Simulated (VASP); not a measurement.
Output of a VASP run:

OSZICAR:
```
       N       E                     dE             d eps       ncg     rms          rms(c)
DAV:   1     0.103096707320E+03    0.10310E+03   -0.88976E+03  5928   0.116E+03
DAV:   2    -0.973207004347E+01   -0.11283E+03   -0.11039E+03  7541   0.207E+02
DAV:   3    -0.138905492577E+02   -0.41585E+01   -0.41255E+01  7098   0.430E+01
DAV:   4    -0.139483126387E+02   -0.57763E-01   -0.57762E-01  8436   0.538E+00
DAV:   5    -0.139489250645E+02   -0.61243E-03   -0.61242E-03  7315   0.443E-01    0.123E+01
DAV:   6    -0.136951711311E+02    0.25375E+00   -0.25534E+00  5950   0.147E+01    0.830E+00
DAV:   7    -0.135815989176E+02    0.11357E+00   -0.60984E-01  5908   0.799E+00    0.367E+00
DAV:   8    -0.135587020999E+02    0.22897E-01   -0.70559E-02  6363   0.225E+00    0.927E-01
DAV:   9    -0.135566877291E+02    0.20144E-02   -0.10057E-02  6818   0.945E-01    0.423E-01
DAV:  10    -0.135568362793E+02   -0.14855E-03   -0.14484E-03  6692   0.285E-01    0.881E-02
DAV:  11    -0.135568018810E+02    0.34398E-04   -0.19800E-04  7280   0.127E-01    0.475E-02
DAV:  12    -0.135568028387E+02   -0.95773E-06   -0.15265E-05  6685   0.275E-02    0.333E-02
DAV:  13    -0.135568031253E+02   -0.28664E-06   -0.42020E-06  6580   0.138E-02    0.680E-03
DAV:  14    -0.135568025624E+02    0.56293E-06   -0.21135E-06  7091   0.131E-02    0.183E-03
DAV:  15    -0.135568026805E+02   -0.11810E-06   -0.16723E-07  4777   0.288E-03    0.966E-04
DAV:  16    -0.135568026787E+02    0.17997E-08   -0.12474E-08  3185   0.861E-04
   1 F= -.13556803E+02 E0= -.13556576E+02  d E =-.680789E-03
```

**OUTCAR**
```
------------------------ aborting loop because EDIFF is reached ----------------------------------------
  FORCE on cell =-STRESS in cart. coord.  units (eV):
  Direction    XX          YY          ZZ          XY          YZ          ZX
  --------------------------------------------------------------------------------------
  Total        0.1779704      0.0987219     -0.0473375     -0.2303599      0.0598181     -0.4739994
  in kB        3.6670890      2.0341708     -0.9753917     -4.7465766      1.2325554     -9.7667823
  external PRESSURE =       1.5752894 kB  Pullay stress =       0.0000000 kB
  volume of cell :       77.76
      direct lattice vectors                 reciprocal lattice vectors
     2.042044271 -3.536924037  0.000000000     0.244852674 -0.141365773  0.000000000
     2.042044271  3.536924037  0.000000000     0.244852674  0.141365773  0.000000000
     0.000000000  0.000000000  5.382896150     0.000000000  0.000000000  0.185773601
 POSITION                                       TOTAL-FORCE (eV/Angst)
 -----------------------------------------------------------------------------------
      2.04204      1.17898      1.36324         0.006275      0.011242      0.013760
      1.96704     -1.17898      4.01966         0.395242     -0.036859     -0.047465
      0.00000      0.00000      0.00000        -0.401516      0.025617      0.033705
 -----------------------------------------------------------------------------------
    total drift:                               -0.000029      0.000001     -0.000002
  FREE ENERGIE OF THE ION-ELECTRON SYSTEM (eV)
  ---------------------------------------------------
  free  energy   TOTEN  =       -13.5568026787 eV

  energy  without entropy=      -13.5561218902  energy(sigma->0) =      -13.55657575
```
(Selected blocks of OUTCAR.)

POSCAR:
```
PtTe2
1
    2.0420442713    -3.5369240368    -0.0000000000
    2.0420442713     3.5369240368     0.0000000000
   -0.0000000000     0.0000000000     5.3828961505
Te Pt
2 1
Direct
  0.3333330000   0.6666670000   0.2532536972
  0.6483030495   0.3149690495   0.7467463028
  1.0000000000   0.0000000000   0.0000000000
```

Reconstruct the remaining input files.

Several could match; the one computed here: the input of the run itself, PBE GGA, plane waves, VASP's PBE PAW potentials (set 64).

### INCAR
```
ALGO = Normal
EDIFF = 1E-7
ENCUT = 480
GGA = PE
ISIF = 2
ISMEAR = 1
LASPH = .TRUE.
LCHARG = .FALSE.
LMAXMIX = 6
LREAL = .FALSE.
LWAVE = .FALSE.
NELM = 100
PREC = Accurate
SIGMA = 0.1
SYSTEM = PtTe2
```

### KPOINTS
```
Automatic mesh
0
Gamma
8 8 6
0 0 0
```

POTCAR, in this order: Te Pt (PBE.64 set). Program: vasp_std.

The compound is PtTe2 in the 1T layered structure. This cell was strained or had an atom moved on purpose.
